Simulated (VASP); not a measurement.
# RhPb in VASP: further runs, part 2 of 2

VASP 6.6.1. The steps go on from the part before.

### 3 Single point, PBE

INCAR

```
PREC = Accurate ; ENCUT = 520
EDIFF = 1E-7 ; ISMEAR = 0
SIGMA = 0.1 ; LREAL = False
LASPH = True ; NELM = 100
ALGO = Fast ; ISIF = 2
LWAVE = False ; LCHARG = False
GGA = PE ; NBANDS = 52
```

KPOINTS

```
regular mesh
0
Gamma
  4 3 1
```

POSCAR

```
RhPb
1.0
   -4.2423130000      0.0000000000      0.0000000000
    0.0036910000      5.5145120000      0.0000000000
    0.0000000000      0.0000000000    -13.0691320000
Rh Pb
3 3
Direct
    0.9813058275      0.5008044229      0.9716315514
    0.9980909722      0.9561924972      0.9807979597
    0.0042565574      0.1448519833      0.7939712446
    0.5371717880      0.2031588652      0.6382642703
    0.5025635591      0.2129287233      0.9124622814
    0.9938052039      0.6861923594      0.7838719511
```

Potentials or basis: VASP PAW PBE potentials, release 64 (Rh_pv, Pb_d).

The run is started by

```bash
> cat potpaw_PBE.64/Rh_pv/POTCAR potpaw_PBE.64/Pb_d/POTCAR > POTCAR
> mpirun -np 1 vasp_std > vasp.out
```

OUTCAR:

```text
PREC = Accurate
   ENCUT = 520
   EDIFF = 1E-7
   ISMEAR = 0
   LREAL = False
   LASPH = True
   NELM = 100
   ISIF = 2
   GGA = PE

 ion  position               nearest neighbor table
   1  0.981  0.501  0.972-   2 2.52   6 2.66   5 2.69   5 2.83   2 3.01   3 3.04
   2  0.998  0.956  0.981-   1 2.52   3 2.65   5 2.69   5 2.72   6 2.97   1 3.01
   3  0.004  0.145  0.794-   6 2.53   5 2.65   2 2.65   5 2.66   4 2.86   6 2.99   1 3.04   4 3.06

   4  0.537  0.203  0.638-   3 2.86   3 3.06   5 3.59   6 3.80   6 3.94   6 4.00   6 4.13
   5  0.503  0.213  0.912-   3 2.65   3 2.66   2 2.69   1 2.69   2 2.72   1 2.83   4 3.59   6 3.74
                             6 3.78   6 3.95   6 3.99
   6  0.994  0.686  0.784-   3 2.53   1 2.66   2 2.97   3 2.99   5 3.74   5 3.78   4 3.80   4 3.94
                             5 3.95   5 3.99   4 4.00   4 4.13

  LATTYP: Found a simple monoclinic cell.
 ALAT       =     4.2423130000
 B/A-ratio  =     3.0806618936
 C/A-ratio  =     1.2998836331
 COS(beta)  =    -0.0006693247

  Lattice vectors:

 A1 = (  -4.2423130000,   0.0000000000,   0.0000000000)
 A2 = (   0.0000000000,   0.0000000000,  13.0691320000)
 A3 = (   0.0036910000,   5.5145120000,   0.0000000000)

Analysis of symmetry for initial positions (statically):
=====================================================================
 Subroutine PRICEL returns:
 Original cell was already a primitive cell.

 Routine SETGRP: Setting up the symmetry group for a
 simple monoclinic supercell.

 Subroutine GETGRP returns: Found  1 space group operations
 (whereof  1 operations were pure point group operations)
 out of a pool of  4 trial point group operations.

The static configuration has the point symmetry C_1 .

Analysis of symmetry for dynamics (positions and initial velocities):
=====================================================================
 Subroutine PRICEL returns:
 Original cell was already a primitive cell.

 Routine SETGRP: Setting up the symmetry group for a
 simple monoclinic supercell.

 Subroutine GETGRP returns: Found  1 space group operations
 (whereof  1 operations were pure point group operations)
 out of a pool of  4 trial point group operations.

The dynamic configuration has the point symmetry C_1 .

 Subroutine INISYM returns: Found  1 space group operations
 (whereof  1 operations are pure point group operations),
 and found     1 'primitive' translations

----------------------------------------------------------------------------------------

                                     Primitive cell

  volume of cell :     305.7430

  direct lattice vectors                    reciprocal lattice vectors
    -4.242313000  0.000000000  0.000000000    -0.235720467  0.000157774  0.000000000
     0.003691000  5.514512000  0.000000000     0.000000000  0.181339709  0.000000000
     0.000000000  0.000000000-13.069132000     0.000000000  0.000000000 -0.076516176

  length of vectors
     4.242313000  5.514513235 13.069132000     0.235720519  0.181339709  0.076516176

  position of ions in fractional coordinates (direct lattice)
     0.981305828  0.500804423  0.971631551
     0.998090972  0.956192497  0.980797960
[... 38 lines left out ...]
 Found      7 irreducible k-points:

 Following reciprocal coordinates:
            Coordinates               Weight
  0.000000  0.000000  0.000000      1.000000
  0.250000  0.000000  0.000000      2.000000
  0.500000  0.000000  0.000000      1.000000
  0.000000  0.333333  0.000000      2.000000
  0.250000  0.333333  0.000000      2.000000
  0.500000  0.333333  0.000000      2.000000
 -0.250000  0.333333  0.000000      2.000000
   k-points           NKPTS =      7   k-points in BZ     NKDIM =      7   number of bands    NBANDS=     52
   number of dos      NEDOS =    301   number of ions     NIONS =      6
   total plane-waves  NPLWV = 131712
   dimension x,y,z NGX =    32 NGY =   42 NGZ =   98
   dimension x,y,z NGXF=    64 NGYF=   84 NGZF=  196
   ions per type =               3   3
   NGX,Y,Z   is equivalent  to a cutoff of  12.54, 12.66, 12.47 a.u.
   NGXF,Y,Z  is equivalent  to a cutoff of  25.08, 25.32, 24.93 a.u.
 SYSTEM =  unknown system
   PREC   = accura    normal or accurate (medium, high low for compatibility)
   ISTART =      0    job   : 0-new  1-cont  2-samecut
   ICHARG =      2    charge: 1-file 2-atom 10-const
   ISPIN  =      1    spin polarized calculation?
   LNONCOLLINEAR =      F non collinear calculations
   LSORBIT =      F    spin-orbit coupling
   LASPH  =      T    aspherical Exc in radial PAW
   ENCUT  =  520.0 eV  38.22 Ry    6.18 a.u.   7.89 10.25 24.30*2*pi/ulx,y,z
   NELM   =    100;   NELMIN=  2; NELMDL= -5     # of ELM steps
   EDIFF  = 0.1E-06   stopping-criterion for ELM
   LREAL  =      F    real-space projection
   EDIFFG = 0.1E-05   stopping-criterion for IOM
   NSW    =      0    number of steps for IOM
   IBRION =     -1    ionic relax: 0-MD 1-quasi-New 2-CG
   NFREE  =      0    steps in history (QN), initial steepest desc. (CG)
   ISIF   =      2    stress and relaxation
   ISYM   =      2    0-nonsym 1-usesym 2-fastsym
   POTIM  = 0.5000    time-step for ionic-motion
   TEBEG  =    0.0;   TEEND  =   0.0 temperature during run
   PSTRESS=    0.0 pullay stress
   NELECT =      87.0000    total number of electrons
   NUPDOWN=      -1.0000    fix difference up-down
   EMIN   =  10.00;   EMAX   =-10.00  energy-range for DOS
   EFERMI =   0.00;   METHOD = LEGACY
   ISMEAR =     0;   SIGMA  =   0.10  broadening in eV -4-tet -1-fermi 0-gaus
   EFERMI_NEDOS =   21; number of points for ismear=-14 and -15
   IALGO  =     68    algorithm
   IMIX   =      4    mixing-type and parameters
     AMIX     =   0.40;   BMIX     =  1.00
     AMIX_MAG =   1.60;   BMIX_MAG =  1.00
  volume/ion in A,a.u.               =      50.96       343.88
  Fermi-wavevector in a.u.,A,eV,Ry     =   1.076785  2.034829 15.775497  1.159466
  Thomas-Fermi vector in A             =   2.212679
   LORBIT       =      0    0 simple, 1 ext, 2 COOP (PROOUT), +10 PAW based schemes
   GGA     = PE    functional components
   LHFCALC =     F    Hartree Fock is set to
   AEXX    =    0.0000 exact exchange contribution
   IVDW    =     0    specifies the selected vdW correction
   LEPSILON=     F    determine dielectric tensor
   LRPA    =     F    only Hartree local field effects (RPA)
 non-spin polarized calculation
 RMM-DIIS sequential band-by-band and
 Gauss-broadening in eV      SIGMA  =   0.10
  energy-cutoff  :      520.00
  volume of cell :      305.74
 maximum number of plane-waves:      8268
   NGX = 15   NGY = 21   NGZ = 49

 number of electron      86.9999999 magnetization

 Free energy of the ion-electron system (eV)
  ---------------------------------------------------
  ext. energy  EPLUGINS =         0.00000000
  ---------------------------------------------------
  free energy    TOTEN  =       -28.33319187 eV

  energy without entropy =      -28.29200587  energy(sigma->0) =      -28.31259887

 E-fermi :   1.4058     XC(G=0):  -6.2052

 val. band max:        1.3919980647   @ k =   0.0000   0.0000   0.0000
 cond. band min:       1.4216547555   @ k =   0.0000   0.3333   0.0000
 fundamental gap:      0.0296566908
 Fermi energy:         1.4057918175

 k-point     1 :       0.0000    0.0000    0.0000
  band No.  band energies     occupation
      1     -44.7157      2.00000
      2     -44.6667      2.00000
      3     -44.6058      2.00000
      4     -44.3425      2.00000
      5     -44.0702      2.00000
      6     -43.9761      2.00000
[... 374 lines left out ...]
     51       4.7800      0.00000
     52       5.3207      0.00000

------------------------ aborting loop because EDIFF is reached ----------------------------------------

  FORCE on cell =-STRESS in cart. coord.  units (eV):
  Direction    XX          YY          ZZ          XY          YZ          ZX
  --------------------------------------------------------------------------------------
  -------------------------------------------------------------------------------------
  Total        0.3669009      0.1716674     -0.9684200     -0.4211784      0.1934112      0.7857148
  in kB        1.9226614      0.8995844     -5.0747869     -2.2070903      1.0135277      4.1173613
  external PRESSURE =      -0.7508470 kB  Pullay stress =       0.0000000 kB

 VOLUME and BASIS-vectors are now :
 -----------------------------------------------------------------------------
  energy-cutoff  :      520.00
  volume of cell :      305.74
      direct lattice vectors                 reciprocal lattice vectors
    -4.242313000  0.000000000  0.000000000    -0.235720467  0.000157774  0.000000000
     0.003691000  5.514512000  0.000000000     0.000000000  0.181339709  0.000000000
     0.000000000  0.000000000-13.069132000     0.000000000  0.000000000 -0.076516176

 POSITION                                       TOTAL-FORCE (eV/Angst)
 -----------------------------------------------------------------------------------
     -4.16116      2.76169    -12.69838        -0.354395     -0.713606      0.346847
     -4.23069      5.27294    -12.81818        -0.073142      0.194456      0.237326
     -0.01752      0.79879    -10.37651        -0.084643      1.520873      1.029430
     -2.27810      1.12032     -8.34156         0.150978     -0.049425     -0.759443
     -2.13125      1.17420    -11.92509         0.340771      0.453472     -1.303414
     -4.21350      3.78402    -10.24453         0.020430     -1.405770      0.449254
 -----------------------------------------------------------------------------------
    total drift:                                0.000312      0.000971     -0.001237

  FREE ENERGIE OF THE ION-ELECTRON SYSTEM (eV)
  ---------------------------------------------------
  free  energy   TOTEN  =       -28.3331918663 eV

  energy  without entropy=      -28.2920058693  energy(sigma->0) =      -28.31259887
```

OSZICAR:

```text
N       E                     dE             d eps       ncg     rms          rms(c)
DAV:   1     0.100465082403E+04    0.10047E+04   -0.45387E+04   824   0.164E+03
DAV:   2     0.643235204184E+02   -0.94033E+03   -0.92050E+03   748   0.489E+02
DAV:   3    -0.257124731405E+02   -0.90036E+02   -0.87124E+02   896   0.183E+02
[... 14 lines left out ...]
RMM:  18    -0.283331847821E+02   -0.69349E-04   -0.87635E-05  1077   0.376E-02    0.811E-03
RMM:  19    -0.283331910742E+02   -0.62921E-05   -0.24700E-05  1008   0.213E-02    0.246E-03
RMM:  20    -0.283331919117E+02   -0.83752E-06   -0.69116E-06   930   0.902E-03    0.149E-03
RMM:  21    -0.283331919237E+02   -0.11940E-07   -0.11150E-06   772   0.433E-03    0.626E-04
RMM:  22    -0.283331918663E+02    0.57336E-07   -0.25976E-07   580   0.263E-03
   1 F= -.28333192E+02 E0= -.28312599E+02  d E =-.411860E-01
```

Run time: 2.8 min. Hardware: 1 thread of Intel Xeon Platinum 8259CL at 2.50GHz (Skylake/Cascade Lake), shared host; peak memory 0.38 GiB.

What came out:

```yaml
Free_energy: -28.3332 eV
Largest_force: 1.838 eV/Å
Band_gap_on_the_k_mesh: none (metal or under the smearing width)
```

Forces on the atoms (eV/Å):
```
Rh  -0.354 -0.714  0.347
Rh  -0.073  0.194  0.237
Rh  -0.085  1.521  1.029
Pb   0.151 -0.049 -0.759
Pb   0.341  0.453 -1.303
Pb   0.020 -1.406  0.449
```

Levels at points of the mesh, in eV from the Fermi level:
```tsv
k point	band 41	band 42	band 43	band 44	band 45	band 46
(0.00, 0.00, 0.00)	-0.34	-0.03	-0.01	0.37	0.51	0.78
(0.50, 0.00, 0.00)	-0.41	-0.31	-0.28	-0.20	0.41	0.45
```

Caveat: the k mesh is coarse (spacing up to 0.38 Å⁻¹), so the values aren't converged.

### 4 Single point, PBE

INCAR

```
SYSTEM = RhPb
ALGO = Fast
EDIFF = 1E-6
ENCUT = 520
GGA = PE
ISIF = 2
ISMEAR = 0
LASPH = .True.
LCHARG = .False.
LREAL = .False.
LWAVE = .False.
NBANDS = 52
NELM = 100
PREC = Accurate
SIGMA = 0.1
```

KPOINTS

```
k-points
0
Gamma
  4 3 1
  0 0 0
```

POSCAR

```
RhPb
1.0
   -4.2423130000      0.0000000000      0.0000000000
    0.0036910000      5.5145120000      0.0000000000
    0.0000000000      0.0000000000    -13.0691320000
Rh Pb
3 3
Direct
    0.9626189414      0.5087643295      0.9655907523
    0.9982046070      0.9532324891      0.9818144770
    0.9770871385      0.1418232475      0.7921558218
    0.5475641036      0.2114101846      0.6378425132
    0.5084936302      0.2357457922      0.9136997009
    0.9836502109      0.6811371523      0.7896349964
```

The run is started by

```bash
> cat potpaw_PBE.64/Rh_pv/POTCAR potpaw_PBE.64/Pb_d/POTCAR > POTCAR
> mpirun -np 1 vasp_std > vasp.out
```

Run time: 2.5 min. Hardware: 1 thread of Intel Xeon Platinum 8259CL at 2.50GHz (Skylake/Cascade Lake), shared host; peak memory 0.37 GiB.

The run converged. Its results:

| Quantity | Value |
| --- | --- |
| Free energy | -28.0453 eV |
| Largest force | 2.462 eV/Å |
| Band gap on the k mesh | none (metal or under the smearing width) |

Forces in eV/Å, atoms in the order of the input:
```
Rh  -1.148 -1.027 -1.283
Rh  -0.146  0.956  0.555
Rh  -0.995  1.349  0.759
Pb   0.269 -0.101 -0.661
Pb   2.113 -0.590 -1.117
Pb  -0.094 -0.587  1.748
```

Levels at points of the mesh, in eV from the Fermi level:
```
           k point  band 39  band 40  band 41  band 42  band 43  band 44  band 45  band 46  band 47  band 48
(0.00, 0.00, 0.00)    -1.13    -0.70    -0.48    -0.14    -0.09     0.40     0.47     0.80     1.12     1.90
(0.50, 0.00, 0.00)    -1.11    -0.94    -0.44    -0.36    -0.27    -0.25     0.35     0.49     0.94     1.57
```

Caveat: the k mesh is coarse (spacing up to 0.38 Å⁻¹), so the values aren't converged. Spin-orbit coupling is left out, which matters for the levels of Pb.
